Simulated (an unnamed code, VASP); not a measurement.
# Two plane-wave programs on Al2Cl

Contents of INCAR:

```
PREC = Accurate
ENCUT = 600
EDIFF = 1E-6
ISMEAR = 0
SIGMA = 0.1
LREAL = False
LASPH = True
NELM = 80
ALGO = Normal
ISIF = 3
LWAVE = False
LCHARG = False
GGA = PE
IBRION = 2
NSW = 90
EDIFFG = -0.04
```

The input KPOINTS:

```
regular mesh
0
Gamma
  4 4 4
```

Contents of POSCAR:

```
Al2Cl
1.0
    0.0000000000      3.2739497700      3.2739497700
    3.2739497700      0.0000000000      3.2739497700
    3.2739497700      3.2739497700      0.0000000000
Al Cl
2 1
Direct
    0.2500000000      0.2500000000      0.2500000000
    0.7500000000      0.7500000000      0.7500000000
    0.5000000000      0.5000000000      0.5000000000
```

Input for the unnamed code:

```yaml
crystal:
  lattice:
    - [0.0, 3.27394977, 3.27394977]
    - [3.27394977, 0.0, 3.27394977]
    - [3.27394977, 3.27394977, 0.0]
  atoms:
    - { symbol: Al, position: [0.25, 0.25, 0.25] }
    - { symbol: Al, position: [0.75, 0.75, 0.75] }
    - { symbol: Cl, position: [0.5, 0.5, 0.5] }
basis:
  ecutwfc: 420
kpoints:
  mp_grid: { grid: [4, 4, 4] }
hamiltonian:
  xc: pbe
scf:
  occupations: { method: gaussian, width: 0.1 }
  lower_state_search: "off"
output:
  forces: true
  stress: true
  eigenvalues: true
relax:
  adjacent_minimum: "off"
  f_tol: 0.04
  max_steps: 70
  cell: { stress_tol: 0.4 }
```

Alike in both runs: task relaxation of cell and atoms; functional PBE; k mesh 4 × 4 × 4; occupations gaussian, width 0.1 eV; no spin polarisation.

|  | VASP | unnamed code |
| --- | --- | --- |
| version | VASP 6.6.1 | unnamed code |
| potentials or method | VASP PAW PBE potentials, release 64 (Al, Cl) | scalar-relativistic, plane waves, PAW |
| plane-wave cutoff (eV) | 600 | 420 |
| valence electrons in the cell | 13 | 13 |

```csv
,VASP,unnamed code,unnamed code less VASP
"gap on the k mesh at the Fermi level, each at its own relaxed structure (eV)",none,none,-
relaxed volume (Å³/atom),28.25,28.12,-0.132
relaxed cell length with the largest relative difference (Å),4.931,4.923,-0.0077
energy change over the relaxation (meV/atom),-71,-70,+0.4
```

A gap of «none» marks a metal or a gap that the smearing closes.

Caveats: the k mesh is coarse (spacing up to 0.42 Å⁻¹), so the values aren't converged; the volume moved by over 15 % (VASP); an odd number of electrons without spin polarisation forces a metal; a magnetic or distorted state may lie lower.

Run times:

|  | unnamed code | VASP |
| --- | --- | --- |
| wall time | 2.5 s | not given |
| run on | 1 thread | 1 core |
| processor | Arm Neoverse V2 | Intel Xeon Platinum 8488C (Sapphire Rapids) |
| launch command | `dft run input.yaml --threads 1 --pin off --max-ram 2048MiB --backend cpu --events-out ev --progress --plain --runs-dir out` | `mpirun -np 1 vasp_std > vasp.out` |

Each time is that of a single run on a shared host, so it is rough. The unnamed code's time covers its whole relaxation, of 4 steps. The unnamed code was a development build.
